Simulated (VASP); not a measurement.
# Ac2O3 (P-3m1) in VASP: a series of runs, part 2 of 2

VASP 6.6.1. Earlier steps stand in the parts before.

### 3 Relaxation of shape and atoms at fixed volume, PBEsol

Input file INCAR:

```
ALGO = Normal
EDIFF = 1E-6
EDIFFG = -0.01
ENCUT = 600
GGA = PS
IBRION = 2
ISIF = 4
ISMEAR = 0
LASPH = True
LCHARG = False
LREAL = False
LWAVE = False
NELM = 100
NSW = 60
PREC = Accurate
SIGMA = 0.05
```

Input file KPOINTS:

```
k-points
0
Gamma
  6 6 4
```

Input file POSCAR:

```
Ac2O3
1.0
    4.0646932598     -0.0000000001      0.0000000000
   -2.0323466298      3.5201276216      0.0000000000
    0.0000000000      0.0000000000      6.2534392659
Ac O
2 3
Direct
    0.3333333333      0.6666666667      0.2444740556
    0.6666666667      0.3333333333      0.7555259444
    0.0000000000      0.0000000000      0.0000000000
    0.3333333333      0.6666666667      0.6449411747
    0.6666666667      0.3333333333      0.3550588253
```

Potentials or basis: VASP PAW PBE potentials, release 64 (Ac, O).

On the command line:

```bash
> cat potpaw_PBE.64/Ac/POTCAR potpaw_PBE.64/O/POTCAR > POTCAR
> mpirun -np 1 vasp_std > vasp.out
```

OUTCAR:

```text
EDIFF = 1E-6
   EDIFFG = -0.01
   ENCUT = 600
   GGA = PS
   IBRION = 2
   ISIF = 4
   ISMEAR = 0
   LASPH = True
   LREAL = False
   NELM = 100
   NSW = 60
   PREC = Accurate

 ion  position               nearest neighbor table
   1  0.333  0.667  0.244-   5 2.45   5 2.45   5 2.45   4 2.50   3 2.80   3 2.80   3 2.80
   2  0.667  0.333  0.756-   4 2.45   4 2.45   4 2.45   5 2.50   3 2.80   3 2.80   3 2.80
   3  0.000  0.000  0.000-   1 2.80   2 2.80   1 2.80   2 2.80   2 2.80   1 2.80
   4  0.333  0.667  0.645-   2 2.45   2 2.45   2 2.45   1 2.50
   5  0.667  0.333  0.355-   1 2.45   1 2.45   1 2.45   2 2.50

  LATTYP: Found a hexagonal cell.
 ALAT       =     4.0646932598
 C/A-ratio  =     1.5384775348

  Lattice vectors:

 A1 = (   4.0646932598,  -0.0000000001,   0.0000000000)
 A2 = (  -2.0323466298,   3.5201276216,   0.0000000000)
 A3 = (   0.0000000000,   0.0000000000,   6.2534392659)

Analysis of symmetry for initial positions (statically):
=====================================================================
 Subroutine PRICEL returns:
 Original cell was already a primitive cell.

 Routine SETGRP: Setting up the symmetry group for a
 hexagonal supercell.

 Subroutine GETGRP returns: Found 12 space group operations
 (whereof 12 operations were pure point group operations)
 out of a pool of 24 trial point group operations.

The static configuration has the point symmetry D_3d.

Analysis of symmetry for dynamics (positions and initial velocities):
=====================================================================
 Subroutine PRICEL returns:
 Original cell was already a primitive cell.

 Routine SETGRP: Setting up the symmetry group for a
 hexagonal supercell.

 Subroutine GETGRP returns: Found 12 space group operations
 (whereof 12 operations were pure point group operations)
 out of a pool of 24 trial point group operations.

The dynamic configuration has the point symmetry D_3d.

 Subroutine INISYM returns: Found 12 space group operations
 (whereof 12 operations are pure point group operations),
 and found     1 'primitive' translations

[... 110 lines left out ...]
   NELECT =      40.0000    total number of electrons
   NUPDOWN=      -1.0000    fix difference up-down
   EMIN   =  10.00;   EMAX   =-10.00  energy-range for DOS
   EFERMI =   0.00;   METHOD = LEGACY
   ISMEAR =     0;   SIGMA  =   0.05  broadening in eV -4-tet -1-fermi 0-gaus
   EFERMI_NEDOS =   21; number of points for ismear=-14 and -15
   IALGO  =     38    algorithm
   IMIX   =      4    mixing-type and parameters
     AMIX     =   0.40;   BMIX     =  1.00
     AMIX_MAG =   1.60;   BMIX_MAG =  1.00
  volume/ion in A,a.u.               =      17.90       120.76
  Fermi-wavevector in a.u.,A,eV,Ry     =   1.251776  2.365513 21.319540  1.566942
  Thomas-Fermi vector in A             =   2.385707
   LORBIT       =      0    0 simple, 1 ext, 2 COOP (PROOUT), +10 PAW based schemes
   GGA     = PS    functional components
   LHFCALC =     F    Hartree Fock is set to
   AEXX    =    0.0000 exact exchange contribution
   IVDW    =     0    specifies the selected vdW correction
   LEPSILON=     F    determine dielectric tensor
   LRPA    =     F    only Hartree local field effects (RPA)
 conjugate gradient relaxation of ions
 non-spin polarized calculation
 Gauss-broadening in eV      SIGMA  =   0.05
  energy-cutoff  :      600.00
  volume of cell :       89.48
 maximum number of plane-waves:      3006
   NGX = 17   NGY = 17   NGZ = 25

--------------------------------------- Ionic step        1  -------------------------------------------

 number of electron      40.0000000 magnetization

 Free energy of the ion-electron system (eV)
  ---------------------------------------------------
  ext. energy  EPLUGINS =         0.00000000
  ---------------------------------------------------
  free energy    TOTEN  =       -41.50235015 eV

  energy without entropy =      -41.50235015  energy(sigma->0) =      -41.50235015

------------------------ aborting loop because EDIFF is reached ----------------------------------------

  FORCE on cell =-STRESS in cart. coord.  units (eV):
  Direction    XX          YY          ZZ          XY          YZ          ZX
  --------------------------------------------------------------------------------------
  -------------------------------------------------------------------------------------
  Total       -0.2816932     -0.2816932     -0.4476632     -0.0000000     -0.0000000     -0.0000000
  in kB       -5.0440779     -5.0440779     -8.0159834     -0.0000000     -0.0000000     -0.0000000
  external PRESSURE =      -6.0347131 kB  Pullay stress =       0.0000000 kB
[... 104 lines left out ...]
--------------------------------------- Ionic step        4  -------------------------------------------

 number of electron      40.0000000 magnetization

 Free energy of the ion-electron system (eV)
  ---------------------------------------------------
  ext. energy  EPLUGINS =         0.00000000
  ---------------------------------------------------
  free energy    TOTEN  =       -41.50257509 eV

  energy without entropy =      -41.50257509  energy(sigma->0) =      -41.50257509

 E-fermi :   4.9704     XC(G=0): -10.7834

 val. band max:        4.7184639015   @ k =   0.3333   0.3333   0.0000
 cond. band min:       8.2480444088   @ k =   0.0000   0.0000   0.0000
 fundamental gap:      3.5295805074
 Fermi energy:         4.9704187755

 k-point     1 :       0.0000    0.0000    0.0000
  band No.  band energies     occupation
      1     -27.2935      2.00000
      2     -27.1215      2.00000
      3     -11.9054      2.00000
      4     -10.9770      2.00000
      5     -10.5067      2.00000
      6      -6.9915      2.00000
[... 669 lines left out ...]
  FREE ENERGIE OF THE ION-ELECTRON SYSTEM (eV)
  ---------------------------------------------------
  free  energy   TOTEN  =       -41.5025750850 eV

  energy  without entropy=      -41.5025750850  energy(sigma->0) =      -41.50257509

 reached required accuracy - stopping structural energy minimisation
```

OSZICAR:

```text
N       E                     dE             d eps       ncg     rms          rms(c)
DAV:   1     0.534666388502E+03    0.53467E+03   -0.18556E+04  1152   0.180E+03
DAV:   2     0.764545752485E+02   -0.45821E+03   -0.45535E+03  1432   0.455E+02
DAV:   3    -0.399090148557E+02   -0.11636E+03   -0.11409E+03  2000   0.191E+02
[... 27 lines left out ...]
       N       E                     dE             d eps       ncg     rms          rms(c)
DAV:   1    -0.415025654066E+02   -0.51063E-05   -0.62000E-03  1176   0.567E-01    0.304E-02
DAV:   2    -0.415025789072E+02   -0.13501E-04   -0.24742E-04  1664   0.122E-01    0.182E-02
DAV:   3    -0.415025759308E+02    0.29764E-05   -0.10465E-05  1624   0.260E-02    0.959E-03
DAV:   4    -0.415025750850E+02    0.84583E-06   -0.23793E-06  1000   0.140E-02
   4 F= -.41502575E+02 E0= -.41502575E+02  d E =-.154748E-04
```

CONTCAR:

```text
Ac2O3
   1.00000000000000
     4.0680222399018584   -0.0000000001001985   -0.0000000000000000
    -2.0340111198509483    3.5230106029374033    0.0000000000000000
    -0.0000000000000000   -0.0000000000000000    6.2432087136329200
  Ac              O
     2     3
Direct
     0.3333333332999970    0.6666666667000030    0.2446540745449235
     0.6666666667000030    0.3333333332999970    0.7553459254550766
     0.0000000000000000    0.0000000000000000    1.0000000000000000
     0.3333333332999970    0.6666666667000030    0.6445657495049726
     0.6666666667000030    0.3333333332999970    0.3554342504950275

  0.00000000E+00  0.00000000E+00  0.00000000E+00
  0.00000000E+00  0.00000000E+00  0.00000000E+00
  0.00000000E+00  0.00000000E+00  0.00000000E+00
  0.00000000E+00  0.00000000E+00  0.00000000E+00
  0.00000000E+00  0.00000000E+00  0.00000000E+00
```

It took 97 s on 1 thread of AMD EPYC 9R14 (Zen 4), shared host; peak memory 0.23 GiB.

What came out:

```
Free energy               : -41.5026 eV
Energy gained by relaxing : 0.0 meV/atom
Ionic steps               : 4
Pressure after relaxing   : -0.6 GPa
Band gap on the k mesh    : 3.53 eV, indirect (least direct gap 3.81 eV)
```

Forces on the atoms (eV/Å):
```
Ac   0.000  0.000 -0.001
Ac   0.000  0.000  0.001
O    0.000  0.000  0.000
O    0.000  0.000 -0.003
O    0.000  0.000  0.003
```

Step by step:
```csv
step,energy change (eV),largest force (eV/Å),pressure (GPa),volume (Å³)
1,0.0000,0.0256,-0.60,89.48
2,-0.0002,0.0149,-0.60,89.48
3,-0.0002,0.0136,-0.61,89.48
4,-0.0002,0.0027,-0.64,89.48
```

Final structure:
```xyz
5
Lattice="4.0680 0.0000 0.0000 -2.0340 3.5230 0.0000 0.0000 0.0000 6.2432" Properties=species:S:1:pos:R:3 pbc="T T T"
Ac    0.0000    2.3487    1.5274
Ac    2.0340    1.1743    4.7158
O     0.0000    0.0000    6.2432
O     0.0000    2.3487    4.0242
O     2.0340    1.1743    2.2190
```

Caveat: the PAW data sets were made with another functional, which shifts forces and pressure a little; spin-orbit coupling is left out, which moves the levels of the heavy elements.

### 4 Single point, PBEsol

This run uses another cell than the first one, of 19.83 Å³/atom, 1.108 times its volume.

Input file INCAR:

```
SYSTEM = Ac2O3
ALGO = Normal
EDIFF = 1E-6
ENCUT = 520
GGA = PS
ISIF = 2
ISMEAR = 0
LASPH = .True.
LCHARG = .True.
LELF = .True.
LREAL = .False.
LVHAR = .True.
LWAVE = .False.
NBANDS = 28
NELM = 100
PREC = Accurate
SIGMA = 0.05
```

Input file KPOINTS:

```
k-points
0
Gamma
  6 6 4
  0 0 0
```

Input file POSCAR:

```
Ac2O3
1.0
    4.1883138096      0.0000000000      0.0000000000
   -2.0941569047      3.6271861580      0.0000000000
    0.0000000000      0.0000000000      6.5260267992
Ac O
2 3
Direct
    0.3333333333      0.6666666667      0.2467000000
    0.6666666667      0.3333333333      0.7533000000
    0.0000000000      0.0000000000      0.0000000000
    0.3333333333      0.6666666667      0.6470000000
    0.6666666667      0.3333333333      0.3530000000
```

On the command line:

```bash
> cat potpaw_PBE.64/Ac/POTCAR potpaw_PBE.64/O/POTCAR > POTCAR
> mpirun -np 1 vasp_std > vasp.out
```

Run time: 55 s. Hardware: 1 thread of AMD EPYC 9R14 (Zen 4), shared host; peak memory 0.22 GiB.

Results (log left out):

```yaml
Free_energy: -41.1610 eV
Pressure: -10.2 GPa
Largest_force: 0.457 eV/Å
Band_gap_on_the_k_mesh: 3.11 eV, indirect (least direct gap 3.23 eV)
```

Forces on the atoms (eV/Å):
```
Ac   0.000  0.000  0.457
Ac   0.000  0.000 -0.457
O    0.000  0.000  0.000
O    0.000  0.000 -0.079
O    0.000  0.000  0.079
```

Stress tensor (GPa, compression positive):
```
-10.72   0.00   0.00
  0.00 -10.72   0.00
  0.00   0.00  -9.27
```

Levels at points of the mesh, in eV from the valence-band top:
```csv
k point,band 17,band 18,band 19,band 20,band 21,band 22,band 23,band 24
"(0.00, 0.00, 0.00)",-1.63,-0.32,-0.32,-0.13,3.11,4.96,4.96,4.99
"(0.50, 0.00, 0.00)",-0.55,-0.55,-0.30,-0.25,3.77,5.34,5.39,6.06
"(0.00, 0.00, 0.50)",-1.13,-0.82,-0.24,-0.24,4.70,5.14,5.30,5.30
"(0.50, 0.00, 0.50)",-0.81,-0.55,-0.29,0.00,4.67,4.69,6.22,6.47
```

Caveat: the PAW data sets were made with another functional, which shifts forces and pressure a little; spin-orbit coupling is left out, which moves the levels of the heavy elements.

### 5 The runs side by side

| task | cell | cutoff (eV) | gap on the mesh (eV) | pressure (GPa) | largest force (eV/Å) |
| --- | --- | --- | --- | --- | --- |
| single point | P-3m1, 17.9 Å³/atom | 520 | 3.53 | -0.5 | 0.01 |
| relaxation of shape and atoms at fixed volume | relaxed at fixed volume | 600 | 3.53 | -0.6 | - |
| single point | P-3m1, 19.83 Å³/atom | 520 | 3.11 | -10.2 | 0.46 |

Alike in all rows: level PBEsol; potentials or basis VASP PAW PBE potentials, release 64 (Ac, O); no spin polarisation; k mesh 6 × 6 × 4; smearing gaussian 0.05 eV.

Caveats: the PAW data sets were made with another functional, which shifts forces and pressure a little; spin-orbit coupling is left out, which moves the levels of the heavy elements.

Absolute energies hang on the potentials; compare differences alone.
